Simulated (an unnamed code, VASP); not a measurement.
# ZrSe2: VASP beside the unnamed code

Aim: how closely do two programs agree when they are given the same cell, functional and k mesh? The cell is taken from a series of runs on this material, whose earlier steps may have relaxed, scaled, displaced or heated it; both programs get it as it stands.

Calculated with the unnamed code; plane waves, with VASP 6.6.1 beside it; LDA.

### 1. Set-up

The cell holds 3 atoms: 1 Zr and 2 Se. Cell: a = 3.505 Å, b = 3.505 Å, c = 30.460 Å, α = 90.0°, β = 90.0°, γ = 120.0°. Vacuum lies along c.

Structure file:

```
Zr Se
1.0
     3.50469    0.00000    0.00000
    -1.75234    3.03515    0.00000
     0.00000    0.00000   30.46000
Zr Se
1 2
Direct
  0.33333 0.66667 0.32830
  0.66667 0.33333 0.38427
  0.66667 0.33333 0.27233
```

### 2. VASP: zone-centre phonons, LDA, pair 1

Second derivatives magnify differences that forces hide, and they need a tight electronic threshold.

Lines of VASP's logs that name or quote its potential files are left out.

The input, INCAR:

```
SYSTEM = ZrSe2
PREC = Accurate
ENCUT = 500
EDIFF = 1E-08
NELM = 120
ISMEAR = 0
SIGMA = 0.01
LREAL = .FALSE.
ALGO = Normal
GGA = PW92
NBANDS = 18
LASPH = .TRUE.
LORBIT = 11
LWAVE = .FALSE.
LCHARG = .FALSE.
ISIF = 2
IBRION = 8
GGA_COMPAT = .FALSE.
EFERMI = MIDGAP
NELMDL = -8
KPAR = 2
```

The input, POSCAR:

```
ZrSe2
1.0
    3.5046869053      0.0000000000      0.0000000000
   -1.7523434527      3.0351478923      0.0000000000
    0.0000000000      0.0000000000     30.4600000000
Zr Se
1 2
Direct
    0.3333333333      0.6666666667      0.3282994091
    0.6666666666      0.3333333334      0.3842661156
    0.6666666666      0.3333333334      0.2723327026
```

The input, KPOINTS:

```
Automatic mesh
0
Gamma
9 9 1
0 0 0
```

Potentials, in the order of the species: Zr_sv and Se (LDA family, release 64).

The run is started by

```bash
mpirun -np 2 vasp_std
```

Numbers of over 12 decimals in the logs are rounded to 6 here.

Log:

```text
[banner, memory and clock lines left out]
running    2 mpi-ranks, on    1 nodes
 distrk:  each k-point on    1 cores,    2 groups
 distr:  one band on    1 cores,    1 groups

 POSCAR found type information on POSCAR ZrSe
 POSCAR found :  2 types and       3 ions
|                                                                             |
|               ----> ADVICE to this user running VASP <----                  |
|                                                                             |
|     You enforced a specific xc type in the INCAR file but a different       |
|     [... a line on the potential file left out ...]
|     I HOPE YOU KNOW WHAT YOU ARE DOING!                                     |
|                                                                             |

 LDA part: xc-table for (Slater(with rela. corr.)+PW92), standard interpolation
 POSCAR, INCAR and KPOINTS ok, starting setup
 FFT: planning ... GRIDC
 FFT: planning ... GRID_SOFT
 FFT: planning ... GRID
 WAVECAR not read
 entering main loop
       N       E                     dE             d eps       ncg     rms          rms(c)
DAV:   1     0.168005888851E+03    0.16801E+03   -0.98624E+03   520   0.943E+02
DAV:   2    -0.266393500534E+01   -0.17067E+03   -0.16638E+03   610   0.214E+02
DAV:   3    -0.216956159959E+02   -0.19032E+02   -0.18974E+02   784   0.666E+01
DAV:   4    -0.223108243103E+02   -0.61521E+00   -0.61415E+00   646   0.108E+01
DAV:   5    -0.223288897070E+02   -0.18065E-01   -0.18052E-01   672   0.158E+00
DAV:   6    -0.223291411636E+02   -0.25146E-03   -0.25125E-03   594   0.223E-01
DAV:   7    -0.223291470232E+02   -0.58596E-05   -0.58591E-05   680   0.295E-02
DAV:   8    -0.223291471659E+02   -0.14268E-06   -0.14250E-06   608   0.421E-03    0.156E+01
DAV:   9    -0.211236334268E+02    0.12055E+01   -0.48981E+00   502   0.119E+01    0.671E+00
DAV:  10    -0.210029566220E+02    0.12068E+00   -0.10299E+00   530   0.507E+00    0.252E+00
DAV:  11    -0.209701031528E+02    0.32853E-01   -0.20189E-01   548   0.233E+00    0.503E-01
DAV:  12    -0.209679350541E+02    0.21681E-02   -0.13864E-02   630   0.768E-01    0.222E-01
DAV:  13    -0.209674114597E+02    0.52359E-03   -0.36225E-03   558   0.395E-01    0.795E-02
DAV:  14    -0.209674971631E+02   -0.85703E-04   -0.56905E-04   520   0.165E-01    0.507E-02
[...]
DAV:  22    -0.209686746701E+02   -0.40226E-05   -0.76551E-08   528   0.133E-03    0.747E-04
DAV:  23    -0.209686840840E+02   -0.94138E-05   -0.43797E-07   476   0.150E-03    0.569E-04
DAV:  24    -0.209686878767E+02   -0.37927E-05   -0.13952E-07   522   0.860E-04    0.618E-04
DAV:  25    -0.209686888102E+02   -0.93353E-06   -0.11656E-08   480   0.413E-04    0.398E-04
DAV:  26    -0.209686893406E+02   -0.53037E-06   -0.22026E-09   444   0.265E-04    0.705E-05
DAV:  27    -0.209686895639E+02   -0.22335E-06   -0.15042E-10   434   0.130E-04    0.102E-04
DAV:  28    -0.209686896159E+02   -0.51968E-07    0.71091E-10   392   0.992E-05    0.260E-05
DAV:  29    -0.209686896225E+02   -0.65897E-08    0.10167E-09   278   0.358E-05
   1 F= -.20968690E+02 E0= -.20968690E+02  d E =0.000000E+00
 Linear response reoptimize wavefunctions to high precision
DAV:   1    -0.209686896248E+02   -0.23015E-08    0.10164E-09   316   0.162E-05
DAV:   2    -0.209686896248E+02   -0.23647E-10    0.10309E-09   280   0.588E-06
DAV:   3    -0.209686896249E+02   -0.34561E-10    0.10166E-09   256   0.271E-06
 Linear response DOF=           4
 Linear response progress:
  Degree of freedom:   1/  4
       N       E                     dE             d eps       ncg     rms          rms(c)
RMM:   1    -0.687273883026E+00   -0.68727E+00    0.28912E+00  1671   0.138E+01
RMM:   2    -0.635314955265E+00    0.51959E-01   -0.18177E-01  2336   0.257E+00    0.215E-01
RMM:   3    -0.637489725340E+00   -0.21748E-02   -0.36589E-02  2632   0.749E-01    0.883E-02
RMM:   4    -0.639705042500E+00   -0.22153E-02   -0.70179E-03  3318   0.267E-01    0.498E-02
RMM:   5    -0.640052537931E+00   -0.34750E-03   -0.70331E-04  3333   0.920E-02    0.147E-02
RMM:   6    -0.640002954778E+00    0.49583E-04   -0.96018E-05  3449   0.391E-02    0.196E-03
RMM:   7    -0.639976357534E+00    0.26597E-04   -0.38374E-05  3479   0.191E-02    0.146E-03
RMM:   8    -0.639971642634E+00    0.47149E-05   -0.28754E-05  3620   0.112E-02    0.441E-04
RMM:   9    -0.639976912066E+00   -0.52694E-05   -0.24849E-05  3552   0.700E-03    0.223E-04
RMM:  10    -0.639979377276E+00   -0.24652E-05   -0.18634E-05  3649   0.489E-03    0.149E-04
RMM:  11    -0.639980142363E+00   -0.76509E-06   -0.16288E-05  3760   0.364E-03    0.710E-05
RMM:  12    -0.639981455851E+00   -0.13135E-05   -0.13143E-05  3764   0.284E-03    0.600E-05
RMM:  13    -0.639984433790E+00   -0.29779E-05   -0.10631E-05  3517   0.236E-03    0.311E-05
RMM:  14    -0.639983830276E+00    0.60351E-06   -0.91481E-06  3552   0.193E-03    0.401E-05
[...]
RMM:  18    -0.639984194010E+00   -0.66662E-07   -0.45503E-06  3749   0.102E-03    0.117E-04
RMM:  19    -0.639984536491E+00   -0.34248E-06   -0.39348E-06  3529   0.895E-04    0.125E-04
RMM:  20    -0.639984466096E+00    0.70396E-07   -0.33924E-06  3454   0.777E-04    0.142E-04
RMM:  21    -0.639984487485E+00   -0.21390E-07   -0.29983E-06  3319   0.677E-04    0.154E-04
RMM:  22    -0.639985603202E+00   -0.11157E-05   -0.24428E-06  3701   0.639E-04    0.129E-04
RMM:  23    -0.639986274311E+00   -0.67111E-06   -0.20776E-06  3542   0.552E-04    0.117E-04
RMM:  24    -0.639986817037E+00   -0.54273E-06   -0.18769E-06  3534   0.486E-04    0.107E-04
RMM:  25    -0.639986625023E+00    0.19201E-06   -0.16622E-06  3242   0.419E-04    0.121E-04
 first order change of Fermi-energy   0.13648E+01
 force on displaced ion       1 direction 1 :  -7.258   0.001   0.000
 Linear response progress:
  Degree of freedom:   2/  4
       N       E                     dE             d eps       ncg     rms          rms(c)
RMM:   1    -0.866692063419E+00   -0.86669E+00    0.37868E+00   495   0.156E+01
RMM:   2    -0.814403372275E+00    0.52289E-01   -0.20787E-01   671   0.252E+00    0.234E-01
RMM:   3    -0.816251264025E+00   -0.18479E-02   -0.41514E-02   768   0.746E-01    0.117E-01
RMM:   4    -0.819190520126E+00   -0.29393E-02   -0.10691E-02   795   0.257E-01    0.750E-02
RMM:   5    -0.819491571749E+00   -0.30105E-03   -0.75649E-04   891   0.551E-02    0.551E-02
RMM:   6    -0.819438952693E+00    0.52619E-04   -0.10338E-04   833   0.453E-02    0.837E-03
RMM:   7    -0.819471366700E+00   -0.32414E-04   -0.31642E-04   895   0.143E-02    0.398E-03
RMM:   8    -0.819467645364E+00    0.37213E-05   -0.24201E-04   928   0.105E-02    0.171E-03
RMM:   9    -0.819456098968E+00    0.11546E-04   -0.11103E-04   886   0.496E-03    0.890E-04
RMM:  10    -0.819448631838E+00    0.74671E-05   -0.70901E-05   912   0.350E-03    0.466E-04
RMM:  11    -0.819442267802E+00    0.63640E-05   -0.72338E-05   894   0.303E-03    0.312E-04
RMM:  12    -0.819443478218E+00   -0.12104E-05   -0.64360E-05   892   0.195E-03    0.110E-04
RMM:  13    -0.819442410085E+00    0.10681E-05   -0.53706E-05   934   0.157E-03    0.565E-05
RMM:  14    -0.819440111544E+00    0.22985E-05   -0.45396E-05   896   0.131E-03    0.311E-05
[...]
RMM:  29    -0.819433757052E+00    0.22816E-07   -0.28653E-06   588   0.179E-04    0.320E-05
RMM:  30    -0.819433719380E+00    0.37672E-07   -0.25469E-06   823   0.161E-04    0.358E-05
RMM:  31    -0.819433702886E+00    0.16494E-07   -0.21345E-06   539   0.143E-04    0.406E-05
RMM:  32    -0.819433676896E+00    0.25990E-07   -0.18820E-06   738   0.129E-04    0.437E-05
RMM:  33    -0.819433665503E+00    0.11393E-07   -0.16129E-06   513   0.116E-04    0.475E-05
RMM:  34    -0.819433649964E+00    0.15538E-07   -0.14129E-06   659   0.105E-04    0.502E-05
RMM:  35    -0.819433643226E+00    0.67387E-08   -0.12217E-06   506   0.939E-05    0.532E-05
RMM:  36    -0.819433630171E+00    0.13055E-07   -0.10740E-06   665   0.851E-05    0.553E-05
 first order change of Fermi-energy  -0.18345E-04
 force on displaced ion       1 direction 3 :   0.000   0.000 -16.273
 Linear response progress:
  Degree of freedom:   3/  4
       N       E                     dE             d eps       ncg     rms          rms(c)
RMM:   1    -0.828163701438E-01   -0.82816E-01   -0.23615E-02  3754   0.130E+00
RMM:   2    -0.767928600656E-01    0.60235E-02   -0.71885E-03  2856   0.391E-01    0.967E-02
RMM:   3    -0.771085210190E-01   -0.31566E-03   -0.85070E-04  3128   0.131E-01    0.535E-02
RMM:   4    -0.775145108432E-01   -0.40599E-03   -0.28504E-04  3092   0.769E-02    0.975E-03
RMM:   5    -0.775180713320E-01   -0.35605E-05   -0.83699E-05  3511   0.315E-02    0.532E-03
RMM:   6    -0.775210456082E-01   -0.29743E-05   -0.18974E-05  3596   0.131E-02    0.275E-03
RMM:   7    -0.775262709563E-01   -0.52253E-05   -0.18225E-06  3630   0.598E-03    0.169E-03
RMM:   8    -0.775281779131E-01   -0.19070E-05   -0.40876E-06  3644   0.301E-03    0.350E-04
RMM:   9    -0.775287059958E-01   -0.52808E-06    0.49598E-06  3694   0.145E-03    0.249E-04
RMM:  10    -0.775287303600E-01   -0.24364E-07   -0.19288E-06  3793   0.743E-04    0.843E-05
RMM:  11    -0.775287634527E-01   -0.33093E-07    0.11716E-06  3841   0.378E-04    0.739E-05
RMM:  12    -0.775287215680E-01    0.41885E-07   -0.58976E-07  3755   0.207E-04    0.145E-05
RMM:  13    -0.775287045261E-01    0.17042E-07    0.23579E-07  3883   0.112E-04    0.433E-06
RMM:  14    -0.775287196353E-01   -0.15109E-07   -0.17623E-07  3846   0.629E-05    0.909E-06
RMM:  15    -0.775287238388E-01   -0.42036E-08    0.72776E-08  3849   0.363E-05    0.706E-06
 first order change of Fermi-energy  -0.68248E+00
 force on displaced ion       2 direction 1 :  -2.702   0.003   0.005
 Linear response progress:
  Degree of freedom:   4/  4
       N       E                     dE             d eps       ncg     rms          rms(c)
RMM:   1    -0.132281603080E+00   -0.13228E+00   -0.16126E-02  1081   0.134E+00
RMM:   2    -0.124286457749E+00    0.79951E-02   -0.75536E-03   827   0.397E-01    0.209E-01
RMM:   3    -0.124180852417E+00    0.10561E-03   -0.76477E-04   825   0.152E-01    0.142E-01
RMM:   4    -0.124229267596E+00   -0.48415E-04   -0.36491E-04   875   0.840E-02    0.591E-02
RMM:   5    -0.124270424649E+00   -0.41157E-04   -0.37352E-05   911   0.455E-02    0.859E-03
RMM:   6    -0.124247679747E+00    0.22745E-04    0.33257E-06   990   0.221E-02    0.463E-03
RMM:   7    -0.124245533481E+00    0.21463E-05    0.97059E-06  1002   0.104E-02    0.211E-03
RMM:   8    -0.124248520898E+00   -0.29874E-05    0.95540E-06  1000   0.483E-03    0.762E-04
RMM:   9    -0.124250756095E+00   -0.22352E-05    0.18017E-06  1007   0.235E-03    0.288E-04
RMM:  10    -0.124251178881E+00   -0.42279E-06    0.11451E-05  1034   0.112E-03    0.161E-04
RMM:  11    -0.124251419966E+00   -0.24108E-06    0.16580E-06   969   0.702E-04    0.132E-04
RMM:  12    -0.124251493706E+00   -0.73740E-07    0.22475E-06   997   0.424E-04    0.746E-05
RMM:  13    -0.124251977511E+00   -0.48381E-06   -0.33112E-08   935   0.387E-04    0.761E-05
RMM:  14    -0.124252142055E+00   -0.16454E-06    0.97269E-07   995   0.211E-04    0.222E-05
RMM:  15    -0.124252252104E+00   -0.11005E-06    0.56837E-07   997   0.110E-04    0.118E-05
RMM:  16    -0.124252324058E+00   -0.71953E-07    0.35213E-07   973   0.871E-05    0.101E-05
RMM:  17    -0.124252333224E+00   -0.91658E-08    0.87831E-08  1004   0.464E-05    0.797E-06
 first order change of Fermi-energy   0.92403E+00
 force on displaced ion       2 direction 3 :   0.000   0.000 -11.223
 Linear response finished
```

Parts of OUTCAR (step 2):

```text
ion  position               nearest neighbor table
   1  0.333  0.667  0.328-   2 2.65   3 2.65   2 2.65   3 2.65   2 2.65   3 2.65
   2  0.667  0.333  0.384-   1 2.65   1 2.65   1 2.65
   3  0.667  0.333  0.272-   1 2.65   1 2.65   1 2.65

  LATTYP: Found a hexagonal cell.
 ALAT       =     3.5046869053
 C/A-ratio  =     8.6912185947

 Subroutine GETGRP returns: Found 12 space group operations
 (whereof  6 operations were pure point group operations)

The static configuration has the point symmetry C_3v.
 The point group associated with its full space group is D_3h.

 Found     12 irreducible k-points:

   k-points           NKPTS =     12   k-points in BZ     NKDIM =     12   number of bands    NBANDS=     18

   dimension x,y,z NGX =    28 NGY =   28 NGZ =  224
   dimension x,y,z NGXF=    56 NGYF=   56 NGZF=  448

   ENCUT  =  500.0 eV  36.75 Ry    6.06 a.u.   6.39  6.39 55.54*2*pi/ulx,y,z

   NELECT =      24.0000    total number of electrons

 k-points in reciprocal lattice and weights: Automatic mesh
   0.00000000  0.00000000  0.00000000       0.012
   0.11111111  0.00000000  0.00000000       0.074
   0.22222222 -0.00000000  0.00000000       0.074
   0.33333333  0.00000000  0.00000000       0.074
   0.44444444 -0.00000000  0.00000000       0.074
   0.11111111  0.11111111  0.00000000       0.074
   0.22222222  0.11111111  0.00000000       0.148
   0.33333333  0.11111111  0.00000000       0.148
   0.44444444  0.11111111  0.00000000       0.074
   0.22222222  0.22222222  0.00000000       0.074
   0.33333333  0.22222222  0.00000000       0.148
   0.33333333  0.33333333  0.00000000       0.025

 average (electrostatic) potential at core
       1 -86.8866       2 -67.1089       3 -67.1089

  Total        2.4695936      2.4695936      0.1162033     -0.0000000     -0.0000000      0.0000000
  in kB       12.2117271     12.2117271      0.5746057     -0.0000000     -0.0000000      0.0000000
  external PRESSURE =       8.3326866 kB  Pullay stress =       0.0000000 kB

  energy-cutoff  :      500.00
  volume of cell :      324.01
      direct lattice vectors                 reciprocal lattice vectors
     3.504686905  0.000000000  0.000000000     0.285332193  0.164736618  0.000000000
    -1.752343453  3.035147892  0.000000000     0.000000000  0.329473237  0.000000000
     0.000000000  0.000000000 30.460000000     0.000000000  0.000000000  0.032829941

 POSITION                                       TOTAL-FORCE (eV/Angst)
 -----------------------------------------------------------------------------------
     -0.00000      2.02343     10.00000         0.000000      0.000000     -0.000000
      1.75234      1.01172     11.70475        -0.000000     -0.000000      0.036685
      1.75234      1.01172      8.29525        -0.000000     -0.000000     -0.036685
 -----------------------------------------------------------------------------------
    total drift:                                0.000000     -0.000000     -0.000015

 Eigenvectors and eigenvalues of the dynamical matrix
 ----------------------------------------------------

   1 f  =    8.293832 THz    52.111681 2PiTHz  276.652444 cm-1    34.300516 meV
             X         Y         Z           dx          dy          dz
     -0.000000  2.023432 10.000000     0.000000    0.000000   -0.796107
      1.752343  1.011716 11.704746    -0.000000   -0.000000    0.427910
      1.752343  1.011716  8.295254    -0.000000   -0.000000    0.427910

   2 f  =    6.654813 THz    41.813423 2PiTHz  221.980668 cm-1    27.522083 meV
             X         Y         Z           dx          dy          dz
     -0.000000  2.023432 10.000000     0.000000    0.000000    0.000000
      1.752343  1.011716 11.704746    -0.000000   -0.000000    0.707107
      1.752343  1.011716  8.295254    -0.000000   -0.000000   -0.707107

   3 f  =    5.533910 THz    34.770585 2PiTHz  184.591383 cm-1    22.886404 meV
             X         Y         Z           dx          dy          dz
     -0.000000  2.023432 10.000000     0.566092   -0.560829    0.000000
      1.752343  1.011716 11.704746    -0.303488    0.300666    0.000000
      1.752343  1.011716  8.295254    -0.303488    0.300666    0.000000

   4 f  =    5.533910 THz    34.770585 2PiTHz  184.591383 cm-1    22.886404 meV
             X         Y         Z           dx          dy          dz
     -0.000000  2.023432 10.000000     0.560829    0.566092   -0.000000
      1.752343  1.011716 11.704746    -0.300666   -0.303488   -0.000000
      1.752343  1.011716  8.295254    -0.300666   -0.303488   -0.000000

   5 f  =    2.356173 THz    14.804269 2PiTHz   78.593458 cm-1     9.744343 meV
             X         Y         Z           dx          dy          dz
     -0.000000  2.023432 10.000000    -0.000000   -0.000000    0.000000
      1.752343  1.011716 11.704746     0.502336   -0.497653    0.000000
      1.752343  1.011716  8.295254    -0.502336    0.497653    0.000000

   6 f  =    2.356173 THz    14.804269 2PiTHz   78.593458 cm-1     9.744343 meV
             X         Y         Z           dx          dy          dz
     -0.000000  2.023432 10.000000     0.000000    0.000000   -0.000000
      1.752343  1.011716 11.704746     0.497653    0.502336   -0.000000
      1.752343  1.011716  8.295254    -0.497653   -0.502336   -0.000000

   7 f/i=    0.000548 THz     0.003443 2PiTHz    0.018279 cm-1     0.002266 meV
             X         Y         Z           dx          dy          dz
     -0.000000  2.023432 10.000000    -0.000000    0.000000    0.605156
      1.752343  1.011716 11.704746    -0.000000    0.000000    0.562933
      1.752343  1.011716  8.295254    -0.000000    0.000000    0.562933

   8 f/i=    0.006547 THz     0.041135 2PiTHz    0.218379 cm-1     0.027076 meV
             X         Y         Z           dx          dy          dz
     -0.000000  2.023432 10.000000     0.193831   -0.572223    0.000000
      1.752343  1.011716 11.704746     0.180776   -0.533681    0.000000
      1.752343  1.011716  8.295254     0.180776   -0.533681    0.000000

   9 f/i=    0.006547 THz     0.041135 2PiTHz    0.218379 cm-1     0.027076 meV
             X         Y         Z           dx          dy          dz
     -0.000000  2.023432 10.000000    -0.572223   -0.193831   -0.000000
      1.752343  1.011716 11.704746    -0.533681   -0.180776   -0.000000
      1.752343  1.011716  8.295254    -0.533681   -0.180776   -0.000000

 ELASTIC MODULI CONTR FROM IONIC RELAXATION (kBar)
 Direction    XX          YY          ZZ          XY          YZ          ZX
 --------------------------------------------------------------------------------
 XX         -76.8022     -6.5917   -130.7038      0.0000     -0.0000      0.0000
 YY          -6.5917    -76.8022   -130.7038      0.0000      0.0000      0.0000
 ZZ        -130.7038   -130.7038   -409.7059      0.0000     -0.0000      0.0000
 XY           0.0000      0.0000      0.0000    -35.1053     -0.0000     -0.0000
 YZ          -0.0000      0.0000     -0.0000      0.0000    -52.3968      0.0000
 ZX           0.0000      0.0000      0.0000     -0.0000      0.0000    -36.9250
 --------------------------------------------------------------------------------
```

[end of part 1 of 2]

[Lines on the potential files, build, host, timing and source positions are cut from VASP's logs without a mark.]

[Logs are printed without paths, hosts, clocks, repeated set-up lines and the standing remarks that a program may print on its own settings, such as how far it seeks lower states.]

[Hosts, paths, dates, database ids (printed as entryN), source tags and the programs' standing remarks are cut or masked in the printed files.]

[VASP runs that did not converge can be left out without a line of their own.]
